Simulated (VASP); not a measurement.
# Ba3Tl2RuCl2O5 (a cell with a defect) in VASP: further runs

One crystal, Ba3Tl2RuCl2O5 (a cell with a defect), is run at these levels: PBE; tasks: single point.

Everything below comes from runs of VASP 6.6.1. Logs are shortened: lines on timing, memory, paths and dates and some standing lists are left out, and cuts for length are marked.

**1. The crystal as given**

The cell holds a defect, 13 atoms: a = 4.463 Å, b = 4.542 Å, c = 13.201 Å, α = 79.91°, β = 79.15°, γ = 89.61°.

The cell was built by a generator and needn't be a form met in nature.

**2. Single point, PBE**

INCAR

```
ALGO = Fast
EDIFF = 1E-7
ENCUT = 520
GGA = PE
ISIF = 2
ISMEAR = -1
LASPH = True
LCHARG = False
LREAL = False
LWAVE = False
NBANDS = 69
NELM = 80
PREC = Accurate
SIGMA = 0.1
```

KPOINTS

```
k-points
0
Gamma
  3 3 2
```

POSCAR

```
Ba3Tl2RuCl2O5
1.0
    0.0153960000      4.4626000000     -0.0410090000
    4.5424440000      0.0153960000     -0.0043300000
    2.2915460000      2.3585710000    -12.7850310000
Tl Ba Cl O Ru
2 3 2 5 1
Direct
    0.5868899970      0.5753971050      0.8297019193
    0.4177875864      0.4261972230      0.1670818409
    0.0197387711      0.0094435393      0.9970759275
    0.1593144770      0.1350849244      0.6638262946
    0.8343358011      0.8172978983      0.3322536976
    0.7015979176      0.7002636357      0.5760839398
    0.2809896512      0.2933073661      0.4147739551
    0.4863040371      0.4841873125     -0.0002395280
    0.5799078137      0.0914674221      0.8175018509
    0.0924419962      0.5818990104      0.8053463010
    0.4171700699      0.9192847419      0.1825251554
    0.9130474222      0.4178770950      0.1973669388
    0.7415220535      0.1911910847      0.5251230963
```

Potentials or basis: VASP PAW PBE potentials, release 64 (Tl_d, Ba_sv, Cl, O, Ru_pv).

Launch:

```
> cat potpaw_PBE.64/Tl_d/POTCAR potpaw_PBE.64/Ba_sv/POTCAR potpaw_PBE.64/Cl/POTCAR potpaw_PBE.64/O/POTCAR potpaw_PBE.64/Ru_pv/POTCAR > POTCAR
> mpirun -np 1 vasp_std > vasp.out
```

OUTCAR:

```text
EDIFF = 1E-7
   ENCUT = 520
   GGA = PE
   ISIF = 2
   ISMEAR = -1
   LASPH = True
   LREAL = False
   NELM = 80
   PREC = Accurate

 ion  position               nearest neighbor table
   1  0.587  0.575  0.830-   8 2.17  10 2.22   9 2.23  10 2.29   9 2.32   6 3.24   4 3.72   3 3.73
                             4 3.80   3 3.81   4 3.83   3 3.84   4 3.95   3 3.96
   2  0.418  0.426  0.167-   8 2.14  12 2.21  11 2.28  11 2.28  12 2.32   7 3.16   5 3.72   5 3.78
                             3 3.82   3 3.85   3 3.87   3 3.88   5 3.88   5 3.90
   3  0.020  0.009  0.997-   8 3.02   9 3.08   8 3.16   8 3.20  11 3.25  11 3.25  10 3.27   9 3.32
                             1 3.73   1 3.81   2 3.82   1 3.84   2 3.85   2 3.87   2 3.88   1 3.96
   4  0.159  0.135  0.664-  13 2.83  10 2.84  13 2.87   9 2.96  10 2.97   9 2.99   7 3.18   6 3.28
                             6 3.34   6 3.43   6 3.45   1 3.72   1 3.80   1 3.83   1 3.95   3 4.26
   5  0.834  0.817  0.332-  12 2.73  11 2.94  11 2.94  12 2.97   6 3.11  13 3.26   7 3.27   7 3.33
                             7 3.40   7 3.42  13 3.44   2 3.72   2 3.78   2 3.88   2 3.90   3 4.28
   6  0.702  0.700  0.576-  13 2.21  13 2.52   5 3.11   1 3.24   4 3.28   4 3.34   4 3.43   4 3.45

   7  0.281  0.293  0.415-  13 2.57  13 2.73   2 3.16   4 3.18   5 3.27   5 3.33   5 3.40   5 3.42

   8  0.486  0.484  1.000-   2 2.14   1 2.17   3 3.02   3 3.16   3 3.20
   9  0.580  0.091  0.818-   1 2.23   1 2.32   4 2.96   4 2.99   3 3.08   3 3.32
  10  0.092  0.582  0.805-   1 2.22   1 2.29   4 2.84   4 2.97   3 3.27
  11  0.417  0.919  0.183-   2 2.28   2 2.28   5 2.94   5 2.94   3 3.25   3 3.25
  12  0.913  0.418  0.197-   2 2.21   2 2.32   5 2.73   5 2.97
  13  0.742  0.191  0.525-   6 2.21   6 2.52   7 2.57   7 2.73   4 2.83   4 2.87   5 3.26   5 3.44

  LATTYP: Found a triclinic cell.
 ALAT       =     4.4628149788
 B/A-ratio  =     1.4317669977
 C/A-ratio  =     3.5875263280
 COS(alpha) =     0.0009347184
 COS(beta)  =     0.4299967550
 COS(gamma) =     0.7033057661

  Lattice vectors:

 A1 = (   0.0153960000,   4.4626000000,  -0.0410090000)
 A2 = (   4.5578400000,   4.4779960000,  -0.0453390000)
 A3 = (  -6.7779460000,   6.7903790000, -12.8173800000)

Analysis of symmetry for initial positions (statically):
=====================================================================
 Subroutine PRICEL returns:
 Original cell was already a primitive cell.

 Routine SETGRP: Setting up the symmetry group for a
 triclinic supercell.

 Subroutine GETGRP returns: Found  1 space group operations
 (whereof  1 operations were pure point group operations)
 out of a pool of  2 trial point group operations.

The static configuration has the point symmetry C_1 .

Analysis of symmetry for dynamics (positions and initial velocities):
=====================================================================
 Subroutine PRICEL returns:
 Original cell was already a primitive cell.

 Routine SETGRP: Setting up the symmetry group for a
 triclinic supercell.

 Subroutine GETGRP returns: Found  1 space group operations
 (whereof  1 operations were pure point group operations)
 out of a pool of  2 trial point group operations.

The dynamic configuration has the point symmetry C_1 .

 Subroutine INISYM returns: Found  1 space group operations
 (whereof  1 operations are pure point group operations),
 and found     1 'primitive' translations

----------------------------------------------------------------------------------------

                                     Primitive cell

  volume of cell :     258.6817

  direct lattice vectors                    reciprocal lattice vectors
     0.015396000  4.462600000 -0.041009000    -0.000721449  0.224466446  0.041280058
     4.542444000  0.015396000 -0.004330000     0.220184704 -0.000397648  0.039391809
     2.291546000  2.358571000-12.785031000    -0.000072257 -0.000719859 -0.078362221

  length of vectors
     4.462814979  4.542472155 13.201176383     0.228231788  0.223680971  0.078365560

  position of ions in fractional coordinates (direct lattice)
     0.586889997  0.575397105  0.829701919
     0.417787586  0.426197223  0.167081841
     0.019738771  0.009443539  0.997075927
     0.159314477  0.135084924  0.663826295
     0.834335801  0.817297898  0.332253698
     0.701597918  0.700263636  0.576083940
     0.280989651  0.293307366  0.414773955
     0.486304037  0.484187312  0.999760472
[... 36 lines left out ...]

  Length of vectors
     0.076077263  0.074560324  0.039182780

  Shift w.r.t. Gamma in fractional coordinates (k-lattice)
     0.000000000  0.000000000  0.000000000

 Subroutine IBZKPT returns following result:
 ===========================================

 Found     10 irreducible k-points:

 Following reciprocal coordinates:
            Coordinates               Weight
  0.000000  0.000000  0.000000      1.000000
  0.333333  0.000000 -0.000000      2.000000
 -0.000000  0.333333  0.000000      2.000000
  0.333333  0.333333  0.000000      2.000000
 -0.333333  0.333333 -0.000000      2.000000
 -0.000000  0.000000  0.500000      1.000000
  0.333333  0.000000  0.500000      2.000000
  0.000000  0.333333  0.500000      2.000000
  0.333333  0.333333  0.500000      2.000000
 -0.333333  0.333333  0.500000      2.000000
   k-points           NKPTS =     10   k-points in BZ     NKDIM =     10   number of bands    NBANDS=     69
   number of dos      NEDOS =    301   number of ions     NIONS =     13
   total plane-waves  NPLWV = 127008
   dimension x,y,z NGX =    36 NGY =   36 NGZ =   98
   dimension x,y,z NGXF=    72 NGYF=   72 NGZF=  196
   ions per type =               2   3   2   5   1
   NGX,Y,Z   is equivalent  to a cutoff of  13.41, 13.18, 12.34 a.u.
   NGXF,Y,Z  is equivalent  to a cutoff of  26.82, 26.35, 24.68 a.u.
 SYSTEM =  unknown system
   PREC   = accura    normal or accurate (medium, high low for compatibility)
   ISTART =      0    job   : 0-new  1-cont  2-samecut
   ICHARG =      2    charge: 1-file 2-atom 10-const
   ISPIN  =      1    spin polarized calculation?
   LNONCOLLINEAR =      F non collinear calculations
   LSORBIT =      F    spin-orbit coupling
   LASPH  =      T    aspherical Exc in radial PAW
   ENCUT  =  520.0 eV  38.22 Ry    6.18 a.u.   8.30  8.45 24.55*2*pi/ulx,y,z
   NELM   =     80;   NELMIN=  2; NELMDL= -5     # of ELM steps
   EDIFF  = 0.1E-06   stopping-criterion for ELM
   LREAL  =      F    real-space projection
   EDIFFG = 0.1E-05   stopping-criterion for IOM
   NSW    =      0    number of steps for IOM
   IBRION =     -1    ionic relax: 0-MD 1-quasi-New 2-CG
   NFREE  =      0    steps in history (QN), initial steepest desc. (CG)
   ISIF   =      2    stress and relaxation
   ISYM   =      2    0-nonsym 1-usesym 2-fastsym
   POTIM  = 0.5000    time-step for ionic-motion
   TEBEG  =    0.0;   TEEND  =   0.0 temperature during run
   PSTRESS=    0.0 pullay stress
   NELECT =     114.0000    total number of electrons
   NUPDOWN=      -1.0000    fix difference up-down
   EMIN   =  10.00;   EMAX   =-10.00  energy-range for DOS
   EFERMI =   0.00;   METHOD = LEGACY
   ISMEAR =    -1;   SIGMA  =   0.10  broadening in eV -4-tet -1-fermi 0-gaus
   EFERMI_NEDOS =   21; number of points for ismear=-14 and -15
   IALGO  =     68    algorithm
   IMIX   =      4    mixing-type and parameters
     AMIX     =   0.40;   BMIX     =  1.00
     AMIX_MAG =   1.60;   BMIX_MAG =  1.00
  volume/ion in A,a.u.               =      19.90       134.28
  Fermi-wavevector in a.u.,A,eV,Ry     =   1.245818  2.354254 21.117086  1.552062
  Thomas-Fermi vector in A             =   2.380023
   LORBIT       =      0    0 simple, 1 ext, 2 COOP (PROOUT), +10 PAW based schemes
   GGA     = PE    functional components
   LHFCALC =     F    Hartree Fock is set to
   AEXX    =    0.0000 exact exchange contribution
   IVDW    =     0    specifies the selected vdW correction
   LEPSILON=     F    determine dielectric tensor
   LRPA    =     F    only Hartree local field effects (RPA)
 non-spin polarized calculation
 RMM-DIIS sequential band-by-band and
  energy-cutoff  :      520.00
  volume of cell :      258.68
 maximum number of plane-waves:      6986
 NGX is ok and might be reduce to    36
   NGX = 17   NGY = 17   NGZ = 49

 number of electron     113.9999993 magnetization

 Free energy of the ion-electron system (eV)
  ---------------------------------------------------
  ext. energy  EPLUGINS =         0.00000000
  ---------------------------------------------------
  free energy    TOTEN  =       -63.33206929 eV

  energy without entropy =      -63.19424336  energy(sigma->0) =      -63.26315632

 E-fermi :   4.1407     XC(G=0):  -9.9337

 val. band max:        4.0873846253   @ k =   0.0000   0.0000   0.0000
 cond. band min:       4.1682132424   @ k =   0.0000   0.3333   0.5000
 fundamental gap:      0.0808286171
 Fermi energy:         4.1407044645

 k-point     1 :       0.0000    0.0000    0.0000
  band No.  band energies     occupation
      1     -37.8813      2.00000
      2     -37.4651      2.00000
      3     -37.2751      2.00000
      4     -23.0858      2.00000
      5     -22.9225      2.00000
      6     -22.9058      2.00000
[... 709 lines left out ...]
     68       9.3438      0.00000
     69       9.4862      0.00000

------------------------ aborting loop because EDIFF is reached ----------------------------------------

  FORCE on cell =-STRESS in cart. coord.  units (eV):
  Direction    XX          YY          ZZ          XY          YZ          ZX
  --------------------------------------------------------------------------------------
  -------------------------------------------------------------------------------------
  Total        1.6994068      0.0429099      3.7927812     -0.2138982      0.6001836      0.8102500
  in kB       10.5254874      0.2657676     23.4910614     -1.3248050      3.7173114      5.0183840
  external PRESSURE =      11.4274388 kB  Pullay stress =       0.0000000 kB

 VOLUME and BASIS-vectors are now :
 -----------------------------------------------------------------------------
  energy-cutoff  :      520.00
  volume of cell :      258.68
      direct lattice vectors                 reciprocal lattice vectors
     0.015396000  4.462600000 -0.041009000    -0.000721449  0.224466446  0.041280058
     4.542444000  0.015396000 -0.004330000     0.220184704 -0.000397648  0.039391809
     2.291546000  2.358571000-12.785031000    -0.000072257 -0.000719859 -0.078362221

 POSITION                                       TOTAL-FORCE (eV/Angst)
 -----------------------------------------------------------------------------------
      4.52404      4.58482    -10.63432         0.304384     -0.212292     -0.147603
      2.32529      2.26506     -2.15513        -0.054013      0.472458     -0.124837
      2.32805      2.43991    -12.74850         0.075193      0.069029     -0.038006
      2.13726      2.27872     -8.49416         0.272328      0.086176     -2.747166
      4.48675      4.51953     -4.28563         0.221638     -0.060419      2.154976
      4.51183      4.50047     -7.39705        -2.137530      0.022648      0.052213
      2.28713      2.23673     -5.31569        -0.255212      0.093998     -0.881824
      4.49788      4.53564    -12.80401        -0.036277     -0.116013      0.266774
      2.29776      4.51744    -10.47596        -0.518084     -0.004900      0.447813
      4.49016      2.32096    -10.30269         0.069808      0.239937      0.603381
      4.60049      2.30632     -2.35468        -0.136821      0.039721     -0.546590
      2.36452      4.54650     -2.56260        -0.077250     -0.537048     -0.440690
      2.08323      4.55060     -6.74495         2.271835     -0.093293      1.401560
 -----------------------------------------------------------------------------------
    total drift:                                0.000017      0.000043      0.000569

  FREE ENERGIE OF THE ION-ELECTRON SYSTEM (eV)
  ---------------------------------------------------
  free  energy   TOTEN  =       -63.3320692879 eV

  energy  without entropy=      -63.1942433612  energy(sigma->0) =      -63.26315632
```

Wall time 3.1 min (1 thread of Intel Xeon 6975P-C (Granite Rapids), shared host); peak memory 0.47 GiB.

Results:

* Free energy: -63.3321 eV
* Pressure: 1.1 GPa
* Largest force: 2.762 eV/Å
* Band gap on the k mesh: none (metal or under the smearing width)

Forces in eV/Å, atoms in the order of the input:
```
Tl   0.304 -0.212 -0.148
Tl  -0.054  0.472 -0.125
Ba   0.075  0.069 -0.038
Ba   0.272  0.086 -2.747
Ba   0.222 -0.060  2.155
Cl  -2.138  0.023  0.052
Cl  -0.255  0.094 -0.882
O   -0.036 -0.116  0.267
O   -0.518 -0.005  0.448
O    0.070  0.240  0.603
O   -0.137  0.040 -0.547
O   -0.077 -0.537 -0.441
Ru   2.272 -0.093  1.402
```

Levels at points of the mesh, in eV from the Fermi level:
```tsv
k point	band 55	band 56	band 57	band 58	band 59	band 60
(0.00, 0.00, 0.00)	-1.14	-0.83	-0.32	-0.05	0.09	0.68
(0.00, 0.00, 0.50)	-1.13	-0.89	-0.30	0.04	0.17	0.46
```

Caveat: the k mesh is coarse (spacing up to 0.48 Å⁻¹), so the values aren't converged. Spin-orbit coupling is left out, which matters for the levels of Ba, Tl.

**3. Single point, PBE**

INCAR

```
PREC     = Accurate       # precision mode
ENCUT    = 520            # plane-wave cutoff, eV
EDIFF    = 1E-6           # SCF threshold, eV
ISMEAR   = -1             # smearing method
SIGMA    = 0.1            # smearing width, eV
LREAL    = False          # projectors in reciprocal space
LASPH    = True           # aspherical terms in the spheres
NELM     = 60             # most SCF steps
ALGO     = Fast           # electronic algorithm
ISIF     = 2              # what is computed and relaxed
LWAVE    = False          # write WAVECAR
LCHARG   = True           # write CHGCAR
GGA      = PE             # functional
LELF     = True           # ELF
LVHAR    = True         
NBANDS   = 69             # bands
```

KPOINTS

```
regular mesh
0
Gamma
  3 3 2
```

POSCAR

```
Ba3Tl2RuCl2O5
1.0
    0.0153960000      4.4626000000     -0.0410090000
    4.5424440000      0.0153960000     -0.0043300000
    2.2915460000      2.3585710000    -12.7850310000
Tl Ba Cl O Ru
2 3 2 5 1
Direct
    0.5866012623      0.5798125065      0.8301464799
    0.4216607654      0.4250859996      0.1665241556
    0.0207215163      0.0077531664      0.9976896153
    0.1595920973      0.1350620474      0.6679561019
    0.8339313513      0.8183457615      0.3300365773
    0.7001882510      0.6664139023      0.5734984458
    0.2686896884      0.2845241825      0.4171991695
    0.4764941887      0.4808507403     -0.0058557256
    0.5767137632      0.0654010407      0.8119790526
    0.1033392382      0.5852600113      0.7954866113
    0.4247031630      0.9110899957      0.1881467732
    0.8968829281      0.4197802362      0.2064145233
    0.7396192870      0.2054854314      0.5229773945
```

Potentials or basis: VASP PAW PBE potentials, release 64 (Tl_d, Ba_sv, Cl, O, Ru_pv).

Launch:

```
> cat potpaw_PBE.64/Tl_d/POTCAR potpaw_PBE.64/Ba_sv/POTCAR potpaw_PBE.64/Cl/POTCAR potpaw_PBE.64/O/POTCAR potpaw_PBE.64/Ru_pv/POTCAR > POTCAR
> mpirun -np 1 vasp_std > vasp.out
```

It took 3 min on 1 thread of Intel Xeon 6975P-C (Granite Rapids), shared host; peak memory 0.46 GiB.

It converged, with:

```yaml
Free_energy: -63.8054 eV
Pressure: 1.2 GPa
Largest_force: 2.247 eV/Å
Band_gap_on_the_k_mesh: none (metal or under the smearing width)
```

Forces on the atoms (eV/Å):
```
Tl  -0.744  0.059  1.006
Tl  -0.201 -0.038 -0.094
Ba   0.084  0.150  0.102
Ba   0.081  0.030 -2.245
Ba   0.343 -0.068  1.563
Cl   0.802  0.088  0.259
Cl  -0.167  0.227 -0.915
O   -0.156 -0.210 -1.283
O    0.915  0.066  0.216
O   -0.192 -0.110  0.236
O    0.110 -0.109 -0.126
O   -0.313  0.133  0.153
Ru  -0.561 -0.218  1.127
```

Stress tensor (GPa, compression positive):
```
 0.80 -0.24 -0.27
-0.24 -0.76  0.15
-0.27  0.15  3.47
```

Levels at points of the mesh, in eV from the Fermi level:
| k point | band 54 | band 55 | band 56 | band 57 | band 58 | band 59 | band 60 | band 61 |
| --- | --- | --- | --- | --- | --- | --- | --- | --- |
| (0.00, 0.00, 0.00) | -1.59 | -1.41 | -0.81 | -0.30 | -0.20 | 0.11 | 0.48 | 2.35 |
| (0.00, 0.00, 0.50) | -1.59 | -1.36 | -0.84 | -0.30 | -0.04 | 0.10 | 0.29 | 2.39 |

Caveat: the k mesh is coarse (spacing up to 0.48 Å⁻¹), so the values aren't converged.

**4. Single point, PBE**

INCAR

```
PREC = Accurate
ENCUT = 520
EDIFF = 1E-7
ISMEAR = -1
SIGMA = 0.1
LREAL = False
LASPH = True
NELM = 100
ALGO = Fast
ISIF = 2
LWAVE = False
LCHARG = True
GGA = PE
LELF = True
LVHAR = True
NBANDS = 69
```

KPOINTS is that of step 3.

POSCAR

```
Ba3Tl2RuCl2O5
1.0
    0.0153960000      4.4626000000     -0.0410090000
    4.5424440000      0.0153960000     -0.0043300000
    2.2915460000      2.3585710000    -12.7850310000
Tl Ba Cl O Ru
2 3 2 5 1
Direct
    0.5867098247      0.5826563824      0.8299907693
    0.4248457165      0.4237991677      0.1661559875
    0.0220503759      0.0066375256      0.9981182678
    0.1589074640      0.1342897796      0.6732915930
    0.8341918993      0.8206549848      0.3267132624
    0.7001982864      0.6455398697      0.5705685329
    0.2590212807      0.2739670408      0.4223568577
    0.4590237300      0.4705643497     -0.0025329346
    0.5759573045      0.0615822158      0.8056996433
    0.1114523811      0.5857404108      0.7852663942
    0.4283189656      0.9055346789      0.1940192482
    0.8856927006      0.4164646379      0.2135216048
    0.7379176486      0.2163494457      0.5199702638
```

Launch:

```
> cat potpaw_PBE.64/Tl_d/POTCAR potpaw_PBE.64/Ba_sv/POTCAR potpaw_PBE.64/Cl/POTCAR potpaw_PBE.64/O/POTCAR potpaw_PBE.64/Ru_pv/POTCAR > POTCAR
> mpirun -np 1 vasp_std > vasp.out
```

Wall time 3.8 min (1 thread of Intel Xeon 6975P-C (Granite Rapids), shared host); peak memory 0.47 GiB.

It converged, with:

* Free energy: -63.7987 eV
* Pressure: 2.4 GPa
* Largest force: 3.045 eV/Å
* Band gap on the k mesh: none (metal or under the smearing width)

Forces in eV/Å, atoms in the order of the input:
```
Tl  -1.085  0.140  0.891
Tl  -0.188 -0.240 -0.809
Ba   0.121  0.225 -0.010
Ba   0.023 -0.076 -1.415
Ba   0.469  0.013  0.926
Cl   2.889  0.080 -0.191
Cl  -0.056  0.415 -0.854
O   -0.185 -0.309 -0.328
O    1.232  0.138 -0.216
O   -0.238 -0.244 -0.377
O    0.171 -0.259  0.272
O   -0.510  0.462  0.634
Ru  -2.642 -0.343  1.475
```

Stress tensor (GPa, compression positive):
```
 3.14 -0.24 -1.02
-0.24 -0.76 -0.05
-1.02 -0.05  4.74
```

Levels at points of the mesh, in eV from the Fermi level:
```tsv
k point	band 53	band 54	band 55	band 56	band 57	band 58	band 59	band 60	band 61	band 62
(0.00, 0.00, 0.00)	-2.03	-1.62	-1.53	-0.79	-0.58	-0.18	0.12	0.41	2.02	2.34
(0.00, 0.00, 0.50)	-2.03	-1.63	-1.53	-0.82	-0.48	-0.19	0.11	0.32	2.08	2.41
```

Caveat: the k mesh is coarse (spacing up to 0.48 Å⁻¹), so the values aren't converged.
